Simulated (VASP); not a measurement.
Output of a VASP run:

### OSZICAR
```
       N       E                     dE             d eps       ncg     rms          rms(c)
DAV:   1     0.165148838425E+03    0.16515E+03   -0.11396E+04   320   0.130E+03
DAV:   2     0.724343699599E+01   -0.15791E+03   -0.15466E+03   352   0.345E+02
DAV:   3    -0.558477134899E+01   -0.12828E+02   -0.12804E+02   600   0.781E+01
DAV:   4    -0.586533235931E+01   -0.28056E+00   -0.28047E+00   440   0.112E+01
DAV:   5    -0.588143310619E+01   -0.16101E-01   -0.16101E-01   544   0.157E+00    0.624E+00
DAV:   6    -0.419867796482E+01    0.16828E+01   -0.54691E+00   368   0.957E+00    0.568E+00
DAV:   7    -0.409911648438E+01    0.99561E-01   -0.12673E+00   408   0.420E+00    0.447E+00
DAV:   8    -0.408757593977E+01    0.11541E-01   -0.22265E-01   368   0.220E+00    0.877E-01
DAV:   9    -0.407154141710E+01    0.16035E-01   -0.86052E-02   360   0.108E+00    0.396E-01
DAV:  10    -0.407223681515E+01   -0.69540E-03   -0.70558E-03   416   0.448E-01    0.242E-01
DAV:  11    -0.407168312990E+01    0.55369E-03   -0.20123E-03   344   0.240E-01    0.865E-02
DAV:  12    -0.407164479684E+01    0.38333E-04   -0.80008E-04   480   0.931E-02    0.227E-02
DAV:  13    -0.407164158811E+01    0.32087E-05   -0.49722E-05   384   0.371E-02    0.120E-02
DAV:  14    -0.407164107416E+01    0.51395E-06   -0.39414E-06   288   0.148E-02
   1 F= -.40716411E+01 E0= -.40716411E+01  d E =-.407164E+01
       N       E                     dE             d eps       ncg     rms          rms(c)
DAV:   1    -0.425540299611E+01   -0.18376E+00   -0.42847E+00   400   0.200E+01    0.359E+00
DAV:   2    -0.412376157956E+01    0.13164E+00   -0.46240E-01   480   0.563E+00    0.118E+00
DAV:   3    -0.408836997136E+01    0.35392E-01   -0.83457E-02   568   0.231E+00    0.116E+00
DAV:   4    -0.408767681820E+01    0.69315E-03   -0.76131E-03   584   0.401E-01    0.545E-01
DAV:   5    -0.408779024394E+01   -0.11343E-03   -0.60982E-03   600   0.415E-01    0.752E-02
DAV:   6    -0.408779606986E+01   -0.58259E-05   -0.78291E-05   400   0.578E-02    0.721E-02
DAV:   7    -0.408781982065E+01   -0.23751E-04   -0.34943E-05   456   0.276E-02    0.423E-02
DAV:   8    -0.408782083205E+01   -0.10114E-05   -0.15813E-05   384   0.303E-02    0.228E-02
DAV:   9    -0.408781602909E+01    0.48030E-05   -0.58506E-06   344   0.152E-02    0.103E-02
DAV:  10    -0.408781551221E+01    0.51687E-06   -0.45052E-07   224   0.549E-03
   2 F= -.40878155E+01 E0= -.40878155E+01  d E =-.161744E-01
       N       E                     dE             d eps       ncg     rms          rms(c)
DAV:   1    -0.413036173435E+01   -0.42546E-01   -0.10232E+00   384   0.971E+00    0.166E+00
DAV:   2    -0.409853460139E+01    0.31827E-01   -0.11022E-01   488   0.275E+00    0.563E-01
DAV:   3    -0.409012041710E+01    0.84142E-02   -0.21004E-02   560   0.115E+00    0.538E-01
DAV:   4    -0.409004522557E+01    0.75192E-04   -0.16744E-03   584   0.175E-01    0.255E-01
DAV:   5    -0.409006729779E+01   -0.22072E-04   -0.14035E-03   592   0.196E-01    0.364E-02
DAV:   6    -0.409006825827E+01   -0.96048E-06   -0.20880E-05   400   0.286E-02    0.326E-02
DAV:   7    -0.409007456039E+01   -0.63021E-05   -0.53780E-06   400   0.170E-02    0.828E-03
DAV:   8    -0.409007296351E+01    0.15969E-05   -0.29859E-06   304   0.520E-03    0.389E-03
DAV:   9    -0.409007287512E+01    0.88393E-07   -0.11815E-07   192   0.190E-03
   3 F= -.40900729E+01 E0= -.40900729E+01  d E =-.184318E-01
```

OUTCAR:
```
------------------------ aborting loop because EDIFF is reached ----------------------------------------
  FORCE on cell =-STRESS in cart. coord.  units (eV):
  Direction    XX          YY          ZZ          XY          YZ          ZX
  --------------------------------------------------------------------------------------
  Total        0.0278207      0.0278207      0.0278207     -0.0000000      0.0000000      0.0000000
  in kB        0.4233643      0.4233643      0.4233643     -0.0000000      0.0000000      0.0000000
  external PRESSURE =       0.4233643 kB  Pullay stress =       0.0000000 kB
  volume of cell :      105.28
      direct lattice vectors                 reciprocal lattice vectors
    -0.000000000  3.747815301  3.747815301    -0.133411057  0.133411057  0.133411057
     3.747815301  0.000000000  3.747815301     0.133411057 -0.133411057  0.133411057
     3.747815301  3.747815301 -0.000000000     0.133411057  0.133411057 -0.133411057
  FREE ENERGIE OF THE ION-ELECTRON SYSTEM (eV)
  ---------------------------------------------------
  free  energy   TOTEN  =        -4.0900728751 eV

  energy  without entropy=       -4.0900728751  energy(sigma->0) =       -4.09007288

 reached required accuracy - stopping structural energy minimisation
```
(Selected blocks of OUTCAR.)

File POSCAR:
```
K2S
1
   -0.0000000000     3.6851217583     3.6851217583
    3.6851217583    -0.0000000000     3.6851217583
    3.6851217583     3.6851217583    -0.0000000000
K S
2 1
Direct
  0.2500000000   0.2500000000   0.2500000000
  0.7500000000   0.7500000000   0.7500000000
  1.0000000000   0.0000000000   0.0000000000
```

Reconstruct the remaining input files.

One answer among several that fit: the input of the run itself, vdW-DF2, plane waves, VASP's PBE PAW potentials (set 64).

INCAR:
```
SYSTEM = K2S
PREC = Accurate
ENCUT = 520
EDIFF = 1E-6
NELM = 100
ALGO = Normal
LREAL = .FALSE.
LASPH = .TRUE.
ISMEAR = 0
SIGMA = 0.05
GGA = ML
ZAB_VDW = -1.8867
LUSE_VDW = .TRUE.
AGGAC = 0.0
LWAVE = .FALSE.
LCHARG = .FALSE.
IBRION = 2
ISIF = 3
NSW = 60
EDIFFG = -0.02
```

File KPOINTS:
```
Automatic mesh
0
Gamma
5 5 5
0 0 0
```

POTCAR, in this order: K_sv S (PBE.64 set). Program: vasp_std.

Energy and stress use the plane-wave basis of the starting cell.

The compound is K2S in the antifluorite structure. This run relaxes it. Symmetry was kept, so distortions that lower it aren't found. The start is the result of an earlier pass.
